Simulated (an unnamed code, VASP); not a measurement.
Two plane-wave programs on Cs4C

File INCAR:

```
  PREC = Accurate
  ENCUT = 600
  EDIFF = 1E-6
  ISMEAR = 0
  SIGMA = 0.1
  LREAL = False
  LASPH = True
  NELM = 100
  ALGO = Normal
  ISIF = 3
  LWAVE = False
  LCHARG = False
  GGA = PE
  IBRION = 2
  NSW = 90
  EDIFFG = -0.04
```

KPOINTS

```
Automatic mesh
0
Gamma
  4 4 4
```

File POSCAR:

```
Cs4C
1.0
    6.4914962900      0.0000000000      0.0000000000
    0.0000000000      6.4914962900      0.0000000000
    0.0000000000      0.0000000000      6.4914962900
Cs C
4 1
Direct
    0.5000000000      0.0000000000      0.0000000000
    0.0000000000      0.5000000000      0.0000000000
    0.0000000000      0.0000000000      0.5000000000
    0.5000000000      0.5000000000      0.5000000000
    0.0000000000      0.0000000000      0.0000000000
```

Input for the unnamed code:

```yaml
crystal:
  lattice:
    - [6.49149629, 0.0, 0.0]
    - [0.0, 6.49149629, 0.0]
    - [0.0, 0.0, 6.49149629]
  atoms:
    - { symbol: Cs, position: [0.5, 0.0, 0.0] }
    - { symbol: Cs, position: [0.0, 0.5, 0.0] }
    - { symbol: Cs, position: [0.0, 0.0, 0.5] }
    - { symbol: Cs, position: [0.5, 0.5, 0.5] }
    - { symbol: C, position: [0.0, 0.0, 0.0] }
basis:
  ecutwfc: 420
kpoints:
  mp_grid: { grid: [4, 4, 4] }
hamiltonian:
  xc: pbe
scf:
  occupations: { method: gaussian, width: 0.1 }
  lower_state_search: "off"
output:
  forces: true
  stress: true
  eigenvalues: true
relax:
  adjacent_minimum: "off"
  f_tol: 0.04
  max_steps: 70
  cell: { stress_tol: 0.4 }
```

Alike in both runs: task relaxation of cell and atoms; functional PBE; k mesh 4 × 4 × 4; occupations gaussian, width 0.1 eV; no spin polarisation.

|  | VASP | unnamed code |
| --- | --- | --- |
| version | VASP 6.6.1 | unnamed code |
| potentials or method | VASP PAW PBE potentials, release 64 (Cs_sv, C) | scalar-relativistic, plane waves, PAW |
| plane-wave cutoff (eV) | 600 | 420 |
| valence electrons in the cell | 40 | 40 |

```csv
,VASP,unnamed code,unnamed code less VASP
"gap on the k mesh at the Fermi level, each at its own relaxed structure (eV)",none,none,-
relaxed volume (Å³/atom),63.14,62.42,-0.722
relaxed cell length with the largest relative difference (Å),6.809,6.783,-0.0260
energy change over the relaxation (meV/atom),-25,-24,+1.6
```

A gap of «none» marks a metal or a gap that the smearing closes.

Caveats: the volume moved by over 15 % (VASP). The runs have no spin-orbit coupling, so splittings on Cs are missing.

Time and hardware:

- unnamed code: 18 s of wall time on 1 thread of an Arm Neoverse V2, started by `dft run input.yaml --threads 1 --pin off --max-ram 2048MiB --backend cpu --events-out ev --progress --plain --runs-dir out`.

Each time is that of a single run on a host shared with other jobs, which can slow it. The unnamed code's time covers its whole relaxation, of 4 steps. The unnamed code was a development build.
